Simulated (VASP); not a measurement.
These are PBE GGA, VASP's PBE PAW potentials (set 64) (plane waves; VASP 6.6.1) values and carry that method's errors.

VASP input:

KPOINTS:
```
K-points
0
G
 7 7 4
0 0 0
```

### INCAR
```
ALGO  =  Conjugate
EDIFF  =  1E-6
ENCUT  =  400
GGA  =  PE
ISIF  =  2
ISMEAR  =  0
LASPH  =  .True.
LCHARG  =  .False.
LMAXMIX  =  4
LREAL  =  .False.
LWAVE  =  .False.
NELM  =  100
PREC  =  Accurate
SIGMA  =  0.05
SYSTEM  =  ZrSe2
```

### POSCAR
```
ZrSe2
1
    1.8850000000    -3.2649160000     0.0000000000
    1.8850000000     3.2649160000     0.0000000000
    0.0000000000     0.0000000000     6.1400000000
Zr Se
1 2
Direct
  0.0000000000   0.0000000000   0.0000000000
  0.3333330000   0.6666670000   0.2550000000
  0.6666670000   0.3333330000   0.7450000000
```

POTCAR, in this order: Zr_sv Se (PBE.64 set). Program: vasp_std.

Problem. Predict the energy per atom (σ→0), pressure.

Solution. 
energy per atom (σ→0): -6.517 eV/atom
pressure: 2.56 GPa

### OSZICAR
```
...
CGA:  19    -0.195495875989E+02   -0.31860E-04   -0.31890E-04   448   0.471E-04  -0.349E-06
CGA:  20    -0.195496028085E+02   -0.15210E-04   -0.15242E-04   448   0.208E-04  -0.524E-06
CGA:  21    -0.195496101220E+02   -0.73135E-05   -0.73102E-05   448   0.855E-05   0.465E-07
CGA:  22    -0.195496139490E+02   -0.38271E-05   -0.38612E-05   448   0.507E-05  -0.195E-06
CGA:  23    -0.195496160577E+02   -0.21086E-05   -0.21762E-05   448   0.400E-05  -0.469E-06
CGA:  24    -0.195496174318E+02   -0.13741E-05   -0.13802E-05   448   0.230E-05  -0.789E-07
CGA:  25    -0.195496184311E+02   -0.99927E-06   -0.10076E-05   448   0.125E-05  -0.636E-07
   1 F= -.19549618E+02 E0= -.19549618E+02  d E =-.361999E-07
```

The compound is ZrSe2 in the 1T layered structure. The cell was not relaxed at this level. The run is one of a series of settings (ALGO = Conjugate against the base run), some of them coarse on purpose.
